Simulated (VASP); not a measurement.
# BeSnP2 (R3m) in VASP: notebook

BeSnP2 is run at these levels: r2SCAN; tasks: single point.

All numbers are computed with VASP 6.6.1; they aren't measurements. Logs are shortened: lines on timing, memory, paths and dates and some standing lists are left out, and cuts for length are marked.

## 1. The cell of the first run

Symmetry: R3m, No. 160, trigonal system. Conventional cell: a = 3.838 Å, b = 3.838 Å, c = 18.903 Å, α = 90.00°, β = 90.00°, γ = 120.00°. Be (site symmetry 3m) has 4 P at 2.24 to 2.25 Å within 3.0 Å. Within 3.2 Å of Sn (site symmetry 3m) lie 4 P at 2.46 to 2.51 Å. P (site symmetry 3m) has 3 Be at 2.25 Å and 1 Sn at 2.46 Å within 3.0 Å. P (site symmetry 3m) has 1 Be at 2.24 Å and 3 Sn at 2.51 Å within 3.0 Å.

## 2. Single point, r2SCAN

Contents of POSCAR:

```
BeSnP2
1.0
    1.9188530368      1.1078503173      6.3008352941
   -1.9188530368      1.1078503173      6.3008352941
    0.0000000000     -2.2157006346      6.3008352941
Be Sn P
1 1 2
Direct
    1.0068951668      0.0068951668      0.0068951668
    0.4923811480      0.4923811480      0.4923811480
    0.3622689222      0.3622689222      0.3622689222
    0.8884547630      0.8884547630      0.8884547630
```

Contents of INCAR.step1:

```
PREC = Accurate
ENCUT = 660
ISMEAR = 0
SIGMA = 0.01
LREAL = False
LASPH = True
NELM = 120
NBANDS = 21
GGA = PE
ALGO = Normal
EDIFF = 1E-5
LWAVE = True
LCHARG = False
GGA_COMPAT = False
```

Contents of INCAR.step2:

```
PREC = Accurate
ENCUT = 660
EDIFF = 1E-6
ISMEAR = 0
SIGMA = 0.01
LREAL = False
LASPH = True
NELM = 120
ALGO = Normal
ISIF = 2
LWAVE = False
LCHARG = True
METAGGA = R2SCAN
LMIXTAU = True
LELF = True
LVHAR = True
NBANDS = 21
ISTART = 1
GGA_COMPAT = False
```

Contents of KPOINTS:

```
regular mesh
0
Gamma
  6 6 6
```

Potentials or basis: VASP PAW PBE potentials, release 64 (Be, Sn_d, P).

Command:

```console
cat potpaw_PBE.64/Be/POTCAR potpaw_PBE.64/Sn_d/POTCAR potpaw_PBE.64/P/POTCAR > POTCAR
cp INCAR.step1 INCAR
mpirun -np 1 vasp_std > vasp.out
cp INCAR.step2 INCAR
mpirun -np 1 vasp_std > vasp.out
```

OUTCAR:

```text
PREC = Accurate
   ENCUT = 660
   EDIFF = 1E-6
   ISMEAR = 0
   LREAL = False
   LASPH = True
   NELM = 120
   ISIF = 2
   METAGGA = R2SCAN
   ISTART = 1

 ion  position               nearest neighbor table
   1  0.007  0.007  0.007-   4 2.24   3 2.25   3 2.25   3 2.25
   2  0.492  0.492  0.492-   3 2.46   4 2.51   4 2.51   4 2.51
   3  0.362  0.362  0.362-   1 2.25   1 2.25   1 2.25   2 2.46
   4  0.888  0.888  0.888-   1 2.24   2 2.51   2 2.51   2 2.51

  LATTYP: Found a trigonal (rhomboedric) cell.
 ALAT       =     6.6790609150
 COS(alpha) =     0.8349245026

  Lattice vectors:

 A1 = (   1.9188530368,   1.1078503173,   6.3008352941)
 A2 = (  -1.9188530368,   1.1078503173,   6.3008352941)
 A3 = (   0.0000000000,  -2.2157006346,   6.3008352941)

Analysis of symmetry for initial positions (statically):
=====================================================================
 Subroutine PRICEL returns:
 Original cell was already a primitive cell.

 Routine SETGRP: Setting up the symmetry group for a
 trigonal (rhombohedral) supercell.

 Subroutine GETGRP returns: Found  6 space group operations
 (whereof  6 operations were pure point group operations)
 out of a pool of 12 trial point group operations.

The static configuration has the point symmetry C_3v.

Analysis of symmetry for dynamics (positions and initial velocities):
=====================================================================
 Subroutine PRICEL returns:
 Original cell was already a primitive cell.

 Routine SETGRP: Setting up the symmetry group for a
 trigonal (rhombohedral) supercell.

 Subroutine GETGRP returns: Found  6 space group operations
 (whereof  6 operations were pure point group operations)
 out of a pool of 12 trial point group operations.

The dynamic configuration has the point symmetry C_3v.

 Subroutine INISYM returns: Found  6 space group operations
 (whereof  6 operations are pure point group operations),
 and found     1 'primitive' translations

----------------------------------------------------------------------------------------

                                     Primitive cell

  volume of cell :      80.3660

  direct lattice vectors                    reciprocal lattice vectors
     1.918853037  1.107850317  6.300835294     0.260572326  0.150441503  0.052903039
    -1.918853037  1.107850317  6.300835294    -0.260572326  0.150441503  0.052903039
     0.000000000 -2.215700635  6.300835294     0.000000000 -0.300883006  0.052903039

  length of vectors
     6.679060915  6.679060915  6.679060915     0.305498469  0.305498469  0.305498469

  position of ions in fractional coordinates (direct lattice)
     0.006895167  0.006895167  0.006895167
     0.492381148  0.492381148  0.492381148
     0.362268922  0.362268922  0.362268922
     0.888454763  0.888454763  0.888454763

  ion indices of the primitive-cell ions
   primitive index   ion index
                 1           1
                 2           2
                 3           3
                 4           4

----------------------------------------------------------------------------------------

 KPOINTS: regular mesh

Automatic generation of k-mesh.
 Grid dimensions read from file:
 generate k-points for:    6    6    6

 Generating k-lattice:

  Cartesian coordinates                     Fractional coordinates (reciprocal lattice)
     0.043428721  0.025073584  0.008817173     0.166666667  0.000000000  0.000000000
    -0.043428721  0.025073584  0.008817173     0.000000000  0.166666667  0.000000000
     0.000000000 -0.050147168  0.008817173     0.000000000  0.000000000  0.166666667

  Length of vectors
     0.050916412  0.050916412  0.050916412

  Shift w.r.t. Gamma in fractional coordinates (k-lattice)
     0.000000000  0.000000000  0.000000000

 Subroutine IBZKPT returns following result:
 ===========================================

 Found     32 irreducible k-points:

 Following reciprocal coordinates:
            Coordinates               Weight
  0.000000  0.000000  0.000000      1.000000
  0.166667  0.000000  0.000000      6.000000
  0.333333 -0.000000  0.000000      6.000000
  0.500000  0.000000 -0.000000      3.000000
  0.166667  0.166667  0.000000      6.000000
  0.333333  0.166667 -0.000000     12.000000
[... 16 lines left out ...]
  0.500000  0.500000  0.166667      6.000000
 -0.333333  0.500000  0.166667     12.000000
 [... further k-points ...]
   k-points           NKPTS =     32   k-points in BZ     NKDIM =     32   number of bands    NBANDS=     21
   number of dos      NEDOS =    301   number of ions     NIONS =      4
   total plane-waves  NPLWV = 175616
   dimension x,y,z NGX =    56 NGY =   56 NGZ =   56
   dimension x,y,z NGXF=   112 NGYF=  112 NGZF=  112
   ions per type =               1   1   2
   NGX,Y,Z   is equivalent  to a cutoff of  13.94, 13.94, 13.94 a.u.
   NGXF,Y,Z  is equivalent  to a cutoff of  27.88, 27.88, 27.88 a.u.
 SYSTEM =  unknown system
   PREC   = accura    normal or accurate (medium, high low for compatibility)
   ISTART =      1    job   : 0-new  1-cont  2-samecut
   ICHARG =      0    charge: 1-file 2-atom 10-const
   ISPIN  =      1    spin polarized calculation?
   LNONCOLLINEAR =      F non collinear calculations
   LSORBIT =      F    spin-orbit coupling
   LASPH  =      T    aspherical Exc in radial PAW
   ENCUT  =  660.0 eV  48.51 Ry    6.96 a.u.  13.99 13.99 13.99*2*pi/ulx,y,z
   NELM   =    120;   NELMIN=  2; NELMDL=  0     # of ELM steps
   EDIFF  = 0.1E-05   stopping-criterion for ELM
   LREAL  =      F    real-space projection
   EDIFFG = 0.1E-04   stopping-criterion for IOM
   NSW    =      0    number of steps for IOM
   IBRION =     -1    ionic relax: 0-MD 1-quasi-New 2-CG
   NFREE  =      0    steps in history (QN), initial steepest desc. (CG)
   ISIF   =      2    stress and relaxation
   ISYM   =      2    0-nonsym 1-usesym 2-fastsym
   POTIM  = 0.5000    time-step for ionic-motion
   TEBEG  =    0.0;   TEEND  =   0.0 temperature during run
   PSTRESS=    0.0 pullay stress
   NELECT =      26.0000    total number of electrons
   NUPDOWN=      -1.0000    fix difference up-down
   EMIN   =  10.00;   EMAX   =-10.00  energy-range for DOS
   EFERMI =   0.00;   METHOD = LEGACY
   ISMEAR =     0;   SIGMA  =   0.01  broadening in eV -4-tet -1-fermi 0-gaus
   EFERMI_NEDOS =   21; number of points for ismear=-14 and -15
   IALGO  =     38    algorithm
   IMIX   =      4    mixing-type and parameters
     AMIX     =   0.40;   BMIX     =  1.00
     AMIX_MAG =   1.60;   BMIX_MAG =  1.00
  volume/ion in A,a.u.               =      20.09       135.58
  Fermi-wavevector in a.u.,A,eV,Ry     =   1.123851  2.123770 17.184703  1.263040
  Thomas-Fermi vector in A             =   2.260519
   LORBIT       =      0    0 simple, 1 ext, 2 COOP (PROOUT), +10 PAW based schemes
   METAGGA = R2SCAN    functional components
   LHFCALC =     F    Hartree Fock is set to
   AEXX    =    0.0000 exact exchange contribution
   IVDW    =     0    specifies the selected vdW correction
   LEPSILON=     F    determine dielectric tensor
   LRPA    =     F    only Hartree local field effects (RPA)
 non-spin polarized calculation
 Gauss-broadening in eV      SIGMA  =   0.01
  energy-cutoff  :      660.00
  volume of cell :       80.37
 maximum number of plane-waves:      3114
   NGX = 27   NGY = 27   NGZ = 27

 number of electron      25.9999999 magnetization

 Free energy of the ion-electron system (eV)
  ---------------------------------------------------
  ext. energy  EPLUGINS =         0.00000000
  ---------------------------------------------------
  free energy    TOTEN  =       -47.81865283 eV

  energy without entropy =      -47.81865283  energy(sigma->0) =      -47.81865283

 E-fermi :   5.7024     XC(G=0): -10.1129

 val. band max:        5.6296028168   @ k =   0.0000   0.0000   0.0000
 cond. band min:       6.4060053864   @ k =   0.5000   0.5000  -0.0000
 fundamental gap:      0.7764025696
 Fermi energy:         5.7023806874

 k-point     1 :       0.0000    0.0000    0.0000
  band No.  band energies     occupation
      1     -16.8726      2.00000
      2     -16.8726      2.00000
      3     -16.8281      2.00000
      4     -16.7573      2.00000
      5     -16.7573      2.00000
      6      -7.9106      2.00000
[... 13 lines left out ...]
     20      10.7102      0.00000
     21      13.6651      0.00000

 k-point     2 :       0.1667    0.0000    0.0000
  band No.  band energies     occupation
      1     -16.8806      2.00000
      2     -16.8604      2.00000
      3     -16.8184      2.00000
      4     -16.7636      2.00000
      5     -16.7574      2.00000
      6      -7.5724      2.00000
[... 13 lines left out ...]
     20      11.7056      0.00000
     21      13.6761      0.00000

 k-point     3 :       0.3333   -0.0000    0.0000
  band No.  band energies     occupation
      1     -16.8970      2.00000
      2     -16.8376      2.00000
      3     -16.8009      2.00000
      4     -16.7740      2.00000
      5     -16.7558      2.00000
      6      -6.6274      2.00000
[... 13 lines left out ...]
     20      13.5740      0.00000
     21      13.6508      0.00000
[... 457 lines left out ...]
 k-point    23 :       0.5000    0.5000    0.1667
  band No.  band energies     occupation
      1     -16.8970      2.00000
      2     -16.8376      2.00000
      3     -16.8009      2.00000
      4     -16.7739      2.00000
      5     -16.7557      2.00000
      6      -6.4742      2.00000
[... 13 lines left out ...]
     20      14.1535      0.00000
     21      14.6857      0.00000

 k-point    24 :      -0.3333    0.5000    0.1667
  band No.  band energies     occupation
      1     -16.8949      2.00000
      2     -16.8359      2.00000
      3     -16.7938      2.00000
      4     -16.7751      2.00000
      5     -16.7579      2.00000
      6      -5.7505      2.00000
[... 13 lines left out ...]
     20      14.0850      0.00000
     21      14.4270      0.00000

 [... further k-points ...]

------------------------ aborting loop because EDIFF is reached ----------------------------------------

  FORCE on cell =-STRESS in cart. coord.  units (eV):
  Direction    XX          YY          ZZ          XY          YZ          ZX
  --------------------------------------------------------------------------------------
  -------------------------------------------------------------------------------------
  Total        0.0081394      0.0081394     -0.0688212      0.0000000      0.0000000      0.0000000
  in kB        0.1622667      0.1622667     -1.3720205      0.0000000      0.0000000      0.0000000
  external PRESSURE =      -0.3491623 kB  Pullay stress =       0.0000000 kB

 VOLUME and BASIS-vectors are now :
 -----------------------------------------------------------------------------
  energy-cutoff  :      660.00
  volume of cell :       80.37
      direct lattice vectors                 reciprocal lattice vectors
     1.918853037  1.107850317  6.300835294     0.260572326  0.150441503  0.052903039
    -1.918853037  1.107850317  6.300835294    -0.260572326  0.150441503  0.052903039
     0.000000000 -2.215700635  6.300835294     0.000000000 -0.300883006  0.052903039

 POSITION                                       TOTAL-FORCE (eV/Angst)
 -----------------------------------------------------------------------------------
      0.00000      0.00000      0.13034         0.000000      0.000000      0.011167
      0.00000      0.00000      9.30724         0.000000      0.000000      0.006926
      0.00000      0.00000      6.84779         0.000000      0.000000      0.020848
      0.00000      0.00000     16.79402         0.000000     -0.000000     -0.038940
 -----------------------------------------------------------------------------------
    total drift:                                0.000000     -0.000000     -0.000086

  FREE ENERGIE OF THE ION-ELECTRON SYSTEM (eV)
  ---------------------------------------------------
  free  energy   TOTEN  =       -47.8186528343 eV

  energy  without entropy=      -47.8186528343  energy(sigma->0) =      -47.81865283
```

Run time: 6.4 min. Hardware: 1 thread of Intel Xeon 6975P-C (Granite Rapids), shared host; peak memory 0.5 GiB.

What came out:

- Free energy: -47.8187 eV
- Pressure: 0.0 GPa
- Largest force: 0.039 eV/Å
- Band gap on the k mesh: 0.78 eV (least direct gap 1.21 eV)

Forces on the atoms (eV/Å):
```
Be   0.000  0.000  0.011
Sn   0.000  0.000  0.007
P    0.000  0.000  0.021
P    0.000  0.000 -0.039
```

Levels at points of the mesh, in eV from the valence-band top:
| k point | band 10 | band 11 | band 12 | band 13 | band 14 | band 15 | band 16 | band 17 |
| --- | --- | --- | --- | --- | --- | --- | --- | --- |
| (0.00, 0.00, 0.00) | -1.57 | -0.39 | 0.00 | 0.00 | 1.21 | 3.25 | 3.36 | 3.36 |
| (0.50, 0.00, 0.00) | -3.82 | -3.74 | -2.86 | -1.77 | 2.00 | 3.46 | 3.92 | 5.26 |
| (0.50, 0.50, 0.00) | -3.20 | -2.92 | -1.46 | -1.07 | 0.78 | 1.06 | 3.30 | 4.08 |
| (0.50, 0.50, 0.50) | -1.33 | -1.33 | -0.52 | -0.52 | 2.11 | 3.86 | 4.09 | 4.09 |

Caveat: the PAW data sets were made with another functional, which shifts forces and pressure a little; spin-orbit coupling is left out, which moves the levels of the heavy elements.

[end of part 1 of 3]
